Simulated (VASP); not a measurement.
# A VASP study of BaSn5 (r2SCAN): structure first, properties next, part 2 of 5

Aim: relax BaSn5 with r2SCAN, compute its properties on that cell and hold them against experiment. The start is a computed cell from the Materials Project.

VASP 6.6.1, plane waves and PAW; the level of theory is named at each step.

Still holding for the runs below: The k-mesh is coarse for a metal.

So far. Step 2 (Full relaxation (r2SCAN)): It ends with a largest force of 0.009 eV/Å and a pressure of -0.02 GPa. The relaxed cell has a = 5.427, c = 7.204 Å (conventional setting).

### 3. Density, ELF and potential (r2SCAN)

Level of this step: r2SCAN; plane waves and PAW (Ba_sv, Sn_d) (VASP).

A single point on the relaxed cell gives a clean self-consistent state, with density, ELF and potential written out.

The input, INCAR:

```
SYSTEM = BaSn5
PREC = Accurate
ENCUT = 400
EDIFF = 1E-06
NELM = 100
ISMEAR = 1
SIGMA = 0.2
LREAL = .FALSE.
ALGO = Normal
METAGGA = R2SCAN
LASPH = .TRUE.
NBANDS = 49
LORBIT = 11
LWAVE = .FALSE.
LCHARG = .TRUE.
ISIF = 2
LELF = .TRUE.
LVHAR = .TRUE.
```

The input, POSCAR:

```
BaSn5
1.0
    5.4266290551      0.0000000000      0.0000000000
   -2.7133145276      4.6995986187      0.0000000000
    0.0000000000      0.0000000000      7.2043089875
Ba Sn
1 5
Direct
    0.0000000000      0.0000000000      0.5000000000
    0.6666666700      0.3333333300      0.7974050852
    0.0000000000      0.0000000000      0.0000000000
    0.6666666700      0.3333333300      0.2025949148
    0.3333333300      0.6666666700      0.2025949148
    0.3333333300      0.6666666700      0.7974050852
```

The input, KPOINTS:

```
Automatic mesh
0
Gamma
6 6 4
0 0 0
```

Potentials, in the order of the species: Ba_sv and Sn_d (PBE family, release 64).

The run is started by

```console
mpirun -np 4 vasp_std
```

Output:

```text
[banner, memory and clock lines left out]
running    4 mpi-ranks, on    1 nodes
 distrk:  each k-point on    4 cores,    1 groups
 distr:  one band on    1 cores,    4 groups

 POSCAR found type information on POSCAR BaSn
 POSCAR found :  2 types and       6 ions
 [... a notice as in an earlier step ...]

 LDA part: xc-table for (None), standard interpolation
|                                                                             |
|           W    W    AA    RRRRR   N    N  II  N    N   GGGG   !!!           |
|           W    W   A  A   R    R  NN   N  II  NN   N  G    G  !!!           |
|           W    W  A    A  R    R  N N  N  II  N N  N  G       !!!           |
|           W WW W  AAAAAA  RRRRR   N  N N  II  N  N N  G  GGG   !            |
|           WW  WW  A    A  R   R   N   NN  II  N   NN  G    G                |
|           W    W  A    A  R    R  N    N  II  N    N   GGGG   !!!           |
|                                                                             |
|     The number of bands has been changed from the values supplied in        |
|     The orbitals not found in the WAVECAR file will be initialized with     |
|     random numbers, which is usually adequate. For correlated               |
|     calculations, however, you should redo the groundstate calculation.     |
|     I found NBANDS = 49. Now, NBANDS = 52.                                  |
|                                                                             |

 POSCAR, INCAR and KPOINTS ok, starting setup
 FFT: planning ... GRIDC
 FFT: planning ... GRID_SOFT
 FFT: planning ... GRID
 WAVECAR not read
 entering main loop
       N       E                     dE             d eps       ncg     rms          rms(c)
DAV:   1     0.716709091222E+03    0.71671E+03   -0.33499E+04  2284   0.195E+03
DAV:   2    -0.277233646320E+02   -0.74443E+03   -0.72078E+03  2216   0.557E+02
DAV:   3    -0.156366372435E+03   -0.12864E+03   -0.12504E+03  2604   0.202E+02
DAV:   4    -0.164339923048E+03   -0.79736E+01   -0.78709E+01  2784   0.537E+01
DAV:   5    -0.164726758811E+03   -0.38684E+00   -0.38581E+00  3272   0.101E+01    0.692E+00
DAV:   6    -0.151691582933E+03    0.13035E+02   -0.39998E+00  2712   0.184E+01    0.346E+00
DAV:   7    -0.151726098284E+03   -0.34515E-01   -0.25242E-01  2860   0.217E+00    0.165E+00
DAV:   8    -0.151735052092E+03   -0.89538E-02   -0.36972E-02  2900   0.108E+00    0.168E-01
DAV:   9    -0.151735315086E+03   -0.26299E-03   -0.61346E-03  2760   0.615E-01    0.108E-01
DAV:  10    -0.151735543125E+03   -0.22804E-03   -0.94296E-04  2716   0.286E-01    0.430E-02
DAV:  11    -0.151735601767E+03   -0.58642E-04   -0.12150E-04  2696   0.116E-01    0.180E-02
DAV:  12    -0.151735609217E+03   -0.74503E-05   -0.24740E-05  2956   0.368E-02    0.712E-03
DAV:  13    -0.151735610773E+03   -0.15560E-05   -0.52713E-06  2388   0.178E-02    0.259E-03
DAV:  14    -0.151735610081E+03    0.69137E-06   -0.32682E-07  1368   0.543E-03
   1 F= -.15173561E+03 E0= -.15173391E+03  d E =-.509918E-02
```

Elapsed: 57 s, on 4 MPI ranks of Intel Xeon 6975P-C (Granite Rapids), shared host; peak memory 0.73 GiB; 3.3 min of CPU time.

OUTCAR, selected parts (step 3):

```text
  LATTYP: Found a hexagonal cell.
 ALAT       =     5.4266290551
 C/A-ratio  =     1.3275845676

The static configuration has the point symmetry D_6h.

 Found     21 irreducible k-points:

   k-points           NKPTS =     21   k-points in BZ     NKDIM =     21   number of bands    NBANDS=     52

   ENCUT  =  400.0 eV  29.40 Ry    5.42 a.u.   8.85  8.85 11.75*2*pi/ulx,y,z

   NELECT =      80.0000    total number of electrons

 E-fermi :   6.4755

 k-point     1 :       0.0000    0.0000    0.0000
  band No.  band energies     occupation
    ...
     37       3.7126      2.00000
     38       4.6973      2.00000
     39       4.6973      2.00000
     40       5.6633      2.00000
     41       5.6634      2.00000
     42       6.5554      0.38041
     43       7.0998     -0.00009
     44       7.1581     -0.00002
     45       7.1581     -0.00002
     46       8.9915     -0.00000
    ...

 k-point     2 :       0.1667   -0.0000    0.0000
  band No.  band energies     occupation
    ...
     37       4.3529      2.00000
     38       5.1501      2.00000
     39       5.6047      2.00000
     40       5.7374      2.00000
     41       5.7673      2.00001
     42       6.5536      0.39208
     43       7.1237     -0.00005
     44       8.0243     -0.00000
     45       8.7977     -0.00000
     46       9.2955     -0.00000
    ...

  Total       -0.0174509     -0.0174509     -0.0326739      0.0000000     -0.0000000      0.0000000
  in kB       -0.1521757     -0.1521757     -0.2849239      0.0000000     -0.0000000      0.0000000
  external PRESSURE =      -0.1964251 kB  Pullay stress =       0.0000000 kB

  energy-cutoff  :      400.00
  volume of cell :      183.73
      direct lattice vectors                 reciprocal lattice vectors
     5.426629055  0.000000000  0.000000000     0.184276461  0.106392065  0.000000000
    -2.713314528  4.699598619  0.000000000     0.000000000  0.212784129  0.000000000
     0.000000000  0.000000000  7.204308988     0.000000000  0.000000000  0.138805818

 POSITION                                       TOTAL-FORCE (eV/Angst)
 -----------------------------------------------------------------------------------
      0.00000      0.00000      3.60215         0.000000      0.000000     -0.000000
      2.71331      1.56653      5.74475         0.000000      0.000000      0.009406
      0.00000      0.00000      0.00000         0.000000      0.000000     -0.000000
      2.71331      1.56653      1.45956         0.000000      0.000000     -0.009406
     -0.00000      3.13307      1.45956        -0.000000      0.000000     -0.009406
     -0.00000      3.13307      5.74475        -0.000000      0.000000      0.009406
 -----------------------------------------------------------------------------------
    total drift:                                0.000000      0.000000      0.000000

  FREE ENERGIE OF THE ION-ELECTRON SYSTEM (eV)
  ---------------------------------------------------
  free  energy   TOTEN  =      -151.7356100815 eV

  energy  without entropy=     -151.7305109014  energy(sigma->0) =     -151.73391035

[... 3 parts as in an earlier step ...]

[... 7 further parts left out ...]
```

Numbers from this step:

```
SCF cycles              : 14
bands                   : 52
free energy (TOTEN)     : -151.7356 eV
energy at zero smearing : -151.7339 eV
pressure                : -0.01964 GPa
```

Valence electrons inside each PAW sphere by angular momentum. Sphere charges, by row:

```
atom  s (e)  p (e)  d (e)  tot (e)
 Ba1  2.009    5.6  0.316    7.925
 Sn2  1.199  1.088  9.964    12.25
 Sn3  1.267  0.963  9.957    12.19
 Sn4  1.199  1.088  9.964    12.25
 Sn5  1.199  1.088  9.964    12.25
 Sn6  1.199  1.088  9.964    12.25
```

Electrostatic potential energy in the ac plane at fractional y = 0.000, with atoms of Ba and Sn within 0.2 Å of it. With pseudopotentials it is smooth inside the atoms' cores, unlike the true potential.

Ten even steps from '0' (-69 eV) to '9' (3 eV), each cell a mean:
```
004899999999720
147999999999862
789999999999998
999999999999999
999999999999999
999999999999999
888999999999988
678899999999876
567899999998865
457899999998765
567899999999876
778999999999887
889999999999988
999999999999999
999999999999999
999999999999999
468999999999985
016999999999830
004899999999710
```
Columns run along a (5.4 Å; values clipped at the 3rd and 97th percentile), rows up along c (7.2 Å). Atoms in or near the plane, at fractional coordinates: Ba at (0.00, 0.50), Sn at (0.00, 0.00).

Valence density in the ac plane at fractional y = 0.000, with atoms of Ba and Sn within 0.2 Å of it. It is the smooth field of the valence electrons, not physical close to the nuclei.

Ten steps, logarithmic in the rise over the least value, from '0' (0 e/Å³) to '9' (11 e/Å³), each cell a mean:
```
985210000011369
753211111111246
322111111111123
111111121111111
100001111110001
110001111100011
432100000000133
554200000001345
455310000001454
255310000002454
554200000001355
543100000000234
321000111000112
110001111100001
110011121110011
221111111111112
542111111111234
874210000011358
985210000001379
```
Columns run along a (5.4 Å), rows up along c (7.2 Å). Atoms in or near the plane, at fractional coordinates: Ba at (0.00, 0.50), Sn at (0.00, 0.00).

ELF in the ac plane at fractional y = 0.000, with atoms of Ba and Sn within 0.2 Å of it. It is the smooth field of the valence electrons, not physical close to the nuclei.

Ten even steps from '_' (0.04) to '@' (0.88), each cell a mean:
```
....==--::......__....--==--..
--====--::..::::::..::--====--
++++====::::--------::--====++
++++==--::--==++++==--::--==++
........::==++++++==--::......
--::____..--==++++==::____..::
%%%%==..__::--====--..__::**%%
@@@@@@==____..::::..__..##@@@@
**%%@@##..____________==@@@@##
==%%@@%%::____________==@@@@**
%%@@@@**..____....____--%%@@@@
@@@@##::__..::----::____++%%@@
**==::____::==++==--..____--++
..______::==++++++==--..____..
----::::::==++++++==--::::----
++++==--::--======------==++++
==++====::::::----::::--====++
..--==--::............--====::
--..==--::..________..--==::..
```
Columns run along a (5.4 Å), rows up along c (7.2 Å). Atoms in or near the plane, at fractional coordinates: Ba at (0.00, 0.50), Sn at (0.00, 0.00).

In this run the pressure is -0.02 GPa, small enough to go on.

### 4. Bands along the symmetry lines (r2SCAN)

The mesh alone shows little of the dispersion and can miss band extrema, so KPOINTS_OPT adds a path through the symmetry points after the self-consistent cycle.

The input, INCAR:

```
SYSTEM = BaSn5
PREC = Accurate
ENCUT = 400
EDIFF = 1E-06
NELM = 100
ISMEAR = 1
SIGMA = 0.2
LREAL = .FALSE.
ALGO = Normal
METAGGA = R2SCAN
LASPH = .TRUE.
NBANDS = 59
LORBIT = 11
LWAVE = .FALSE.
LCHARG = .FALSE.
KPAR = 4
```

POSCAR is that of step 3.

KPOINTS is that of step 3.

The input, KPOINTS_OPT:

```
Line mode
16
Line-mode
Reciprocal
  0.00000000   0.00000000   0.00000000 GAMMA
  0.50000000   0.00000000   0.00000000 M

  0.50000000   0.00000000   0.00000000 M
  0.33333333   0.33333333   0.00000000 K

  0.33333333   0.33333333   0.00000000 K
  0.00000000   0.00000000   0.00000000 GAMMA

  0.00000000   0.00000000   0.00000000 GAMMA
  0.00000000   0.00000000   0.50000000 A

  0.00000000   0.00000000   0.50000000 A
  0.50000000   0.00000000   0.50000000 L

  0.50000000   0.00000000   0.50000000 L
  0.33333333   0.33333333   0.50000000 H

  0.33333333   0.33333333   0.50000000 H
  0.00000000   0.00000000   0.50000000 A

  0.50000000   0.00000000   0.50000000 L
  0.50000000   0.00000000   0.00000000 M

  0.33333333   0.33333333   0.00000000 K
  0.33333333   0.33333333   0.50000000 H
```

The run is started by

```console
mpirun -np 4 vasp_std
```

Output:

```text
[banner, memory and clock lines left out]
running    4 mpi-ranks, on    1 nodes
 distrk:  each k-point on    1 cores,    4 groups
 distr:  one band on    1 cores,    1 groups

 POSCAR found type information on POSCAR BaSn
 POSCAR found :  2 types and       6 ions
 [... a notice as in an earlier step ...]

 LDA part: xc-table for (None), standard interpolation
 POSCAR, INCAR and KPOINTS ok, starting setup
 FFT: planning ... GRIDC
 FFT: planning ... GRID_SOFT
 FFT: planning ... GRID
 WAVECAR not read
 entering main loop
       N       E                     dE             d eps       ncg     rms          rms(c)
DAV:   1     0.719696385204E+03    0.71970E+03   -0.32178E+04  2679   0.171E+03
DAV:   2    -0.209001751675E+02   -0.74060E+03   -0.70432E+03  2478   0.514E+02
DAV:   3    -0.155791425328E+03   -0.13489E+03   -0.13145E+03  2911   0.185E+02
DAV:   4    -0.164340548151E+03   -0.85491E+01   -0.84476E+01  3316   0.500E+01
DAV:   5    -0.164727224854E+03   -0.38668E+00   -0.38558E+00  3532   0.930E+00    0.691E+00
DAV:   6    -0.151696047551E+03    0.13031E+02   -0.37085E+00  3146   0.162E+01    0.355E+00
DAV:   7    -0.151724931344E+03   -0.28884E-01   -0.20502E-01  3209   0.209E+00    0.160E+00
DAV:   8    -0.151734802135E+03   -0.98708E-02   -0.32855E-02  3146   0.900E-01    0.187E-01
DAV:   9    -0.151735332249E+03   -0.53011E-03   -0.49977E-03  3201   0.524E-01    0.114E-01
DAV:  10    -0.151735553602E+03   -0.22135E-03   -0.76748E-04  2989   0.253E-01    0.410E-02
DAV:  11    -0.151735603531E+03   -0.49930E-04   -0.12510E-04  3243   0.100E-01    0.171E-02
DAV:  12    -0.151735609231E+03   -0.57001E-05   -0.22905E-05  3105   0.300E-02    0.687E-03
DAV:  13    -0.151735610697E+03   -0.14656E-05   -0.39467E-06  2516   0.111E-02    0.275E-03
DAV:  14    -0.151735609993E+03    0.70353E-06   -0.33756E-07  1410   0.531E-03
   1 F= -.15173561E+03 E0= -.15173391E+03  d E =-.509926E-02
 Start KPOINTS_OPT (optional k-point list driver)
k-point batch [1-21\144]
       N       E                     dE             ncg
DAV:   1     0.170920562021E+04   -0.18827E+05     2722
DAV:   2    -0.141795719651E+05   -0.15889E+05     2478
DAV:   3    -0.170483164047E+05   -0.28687E+04     2888
DAV:   4    -0.172243551011E+05   -0.17604E+03     3220
DAV:   5    -0.172316200226E+05   -0.72649E+01     3540
DAV:   6    -0.172317361392E+05   -0.11612E+00     3397
DAV:   7    -0.172317391587E+05   -0.30195E-02     3612
DAV:   8    -0.172317392227E+05   -0.64038E-04     3429
DAV:   9    -0.172317392243E+05   -0.15136E-05     1964
DAV:  10    -0.172317392247E+05   -0.40245E-06     1783
[...]
k-point batch [127-144\144]
       N       E                     dE             ncg
DAV:   1     0.629841036406E+04   -0.29933E+05     2347
DAV:   2    -0.732529554701E+04   -0.13624E+05     2132
DAV:   3    -0.978431811278E+04   -0.24590E+04     2444
DAV:   4    -0.993218122867E+04   -0.14786E+03     2888
DAV:   5    -0.993824900171E+04   -0.60678E+01     3048
DAV:   6    -0.993834801881E+04   -0.99017E-01     3007
DAV:   7    -0.993835057470E+04   -0.25559E-02     3112
DAV:   8    -0.993835064014E+04   -0.65441E-04     2989
DAV:   9    -0.993835064161E+04   -0.14703E-05     1792
DAV:  10    -0.993835064193E+04   -0.32601E-06     1560
```

It took 4.7 min on 4 MPI ranks; peak memory 1.4 GiB.

OUTCAR, selected parts (step 4):

```text
The static configuration has the point symmetry D_6h.

 Found     21 irreducible k-points:

   k-points           NKPTS =     21   k-points in BZ     NKDIM =     21   number of bands    NBANDS=     59

   NELECT =      80.0000    total number of electrons

 E-fermi :   6.4755

 k-point     1 :       0.0000    0.0000    0.0000
  band No.  band energies     occupation
    ...
     37       3.7126      2.00000
     38       4.6972      2.00000
     39       4.6973      2.00000
     40       5.6633      2.00000
     41       5.6634      2.00000
     42       6.5554      0.38039
     43       7.0998     -0.00009
     44       7.1581     -0.00002
     45       7.1581     -0.00002
     46       8.9915     -0.00000
    ...

 k-point     2 :       0.1667   -0.0000    0.0000
  band No.  band energies     occupation
    ...
     37       4.3529      2.00000
     38       5.1500      2.00000
     39       5.6047      2.00000
     40       5.7374      2.00000
     41       5.7673      2.00001
     42       6.5536      0.39208
     43       7.1237     -0.00005
     44       8.0243     -0.00000
     45       8.7977     -0.00000
     46       9.2955     -0.00000
    ...

  Total       -0.0138466     -0.0138466     -0.0291294      0.0000000      0.0000000     -0.0000000
  in kB       -0.1207454     -0.1207454     -0.2540151      0.0000000      0.0000000     -0.0000000
  external PRESSURE =      -0.1651686 kB  Pullay stress =       0.0000000 kB

 POSITION                                       TOTAL-FORCE (eV/Angst)
 -----------------------------------------------------------------------------------
      0.00000      0.00000      3.60215         0.000000      0.000000     -0.000000
      2.71331      1.56653      5.74475        -0.000000      0.000000      0.009636
      0.00000      0.00000      0.00000         0.000000      0.000000     -0.000000
      2.71331      1.56653      1.45956        -0.000000      0.000000     -0.009636
     -0.00000      3.13307      1.45956         0.000000     -0.000000     -0.009636
     -0.00000      3.13307      5.74475         0.000000     -0.000000      0.009636
 -----------------------------------------------------------------------------------
    total drift:                                0.000000      0.000000      0.000000

  FREE ENERGIE OF THE ION-ELECTRON SYSTEM (eV)
  ---------------------------------------------------
  free  energy   TOTEN  =      -151.7356099935 eV

  energy  without entropy=     -151.7305107290  energy(sigma->0) =     -151.73391024

[... 8 parts as in an earlier step ...]

[... 5 further parts left out ...]
```

Spin-orbit coupling is off here; with elements this heavy it splits and shifts levels by tenths of an eV or more.

This step gave:

- bands: 59
- pressure: -0.01652 GPa

The electronic bands at the labelled points (eV, zero at the Fermi level; # counts the bands kept):

```csv
point,#8,#9,#10,#11,#12,#13,#14,#15
Γ,-2.76,-1.78,-1.78,-0.81,-0.81,0.08,0.62,0.68
0.47 of the way,-1.60,-1.58,-0.95,-0.88,-0.31,1.00,1.20,2.14
M,-2.22,-2.08,-1.15,0.62,1.90,2.13,2.32,3.05
0.53 of the way,-2.74,-2.04,-0.34,0.16,0.65,2.85,3.00,3.06
K,-2.52,-1.71,-0.49,-0.49,1.85,1.85,2.24,2.97
0.47 of the way,-2.26,-2.24,-1.46,0.17,0.70,1.43,1.56,2.47
Γ,-2.76,-1.78,-1.78,-0.81,-0.81,0.08,0.62,0.68
0.53 of the way,-2.61,-1.92,-1.92,-1.21,-1.21,-0.52,0.89,1.24
A,-2.02,-2.02,-1.75,-1.55,-1.55,-1.49,1.22,1.70
0.53 of the way,-1.74,-1.72,-1.24,-0.07,0.33,0.65,1.38,1.64
L,-1.90,-1.85,-0.50,1.14,1.44,1.47,1.73,2.33
0.47 of the way,-1.77,-0.75,-0.63,0.40,0.80,1.02,1.76,1.90
H,-1.30,-1.26,-0.60,-0.60,0.80,0.80,0.81,2.62
0.53 of the way,-2.39,-1.84,-0.97,0.18,0.35,0.79,1.23,1.33
A,-2.02,-2.02,-1.75,-1.55,-1.55,-1.49,1.22,1.70
jump to L,-1.90,-1.85,-0.50,1.14,1.44,1.47,1.73,2.33
0.53 of the way,-1.98,-1.81,-1.44,0.93,1.75,2.23,2.29,2.47
M,-2.22,-2.08,-1.15,0.62,1.90,2.13,2.32,3.05
jump to K,-2.52,-1.71,-0.49,-0.49,1.85,1.85,2.24,2.97
0.47 of the way,-2.07,-1.50,-0.56,-0.56,1.44,1.78,1.78,2.59
H,-1.30,-1.26,-0.60,-0.60,0.80,0.80,0.81,2.62
```

Of the projections kept (Ba, Sn), the largest for each band there; the rest of the weight can lie on other orbitals:

```
point       #8       #9      #10      #11      #12      #13      #14      #15
    Γ  Sn 0.95  Sn 0.98  Sn 0.98  Sn 1.00  Sn 1.00  Sn 1.00  Sn 0.98  Sn 0.57
    M  Sn 0.90  Sn 0.89  Sn 0.94  Sn 0.91  Sn 0.99  Sn 0.98  Sn 0.54  Sn 0.54
    K  Sn 0.92  Sn 0.97  Sn 0.98  Sn 0.98  Sn 0.75  Sn 0.75  Sn 0.99  Sn 0.58
    Γ  Sn 0.95  Sn 0.98  Sn 0.98  Sn 1.00  Sn 1.00  Sn 1.00  Sn 0.98  Sn 0.57
    A  Sn 0.93  Sn 0.93  Sn 0.96  Sn 0.88  Sn 0.88  Sn 0.75  Sn 0.84  Sn 1.00
    L  Sn 0.92  Sn 0.96  Sn 0.98  Sn 0.94  Sn 0.72  Sn 1.00  Sn 0.93  Sn 0.57
```

There is no gap at this level.

[end of part 2 of 5]

[Lines on the potential files, build, host, timing and source positions are cut from VASP's logs without a mark.]

[Logs are printed without paths, hosts, clocks, repeated set-up lines and the standing remarks that a program may print on its own settings, such as how far it seeks lower states.]

[Hosts, paths, dates, database ids (printed as entryN), source tags and the programs' standing remarks are cut or masked in the printed files.]

[A measured line is paired with the nearest computed mode of its activity, which favours agreement.]

[In band tables of VASP the shares of atoms and orbitals are scaled to a sum of 1 inside the atoms' spheres.]
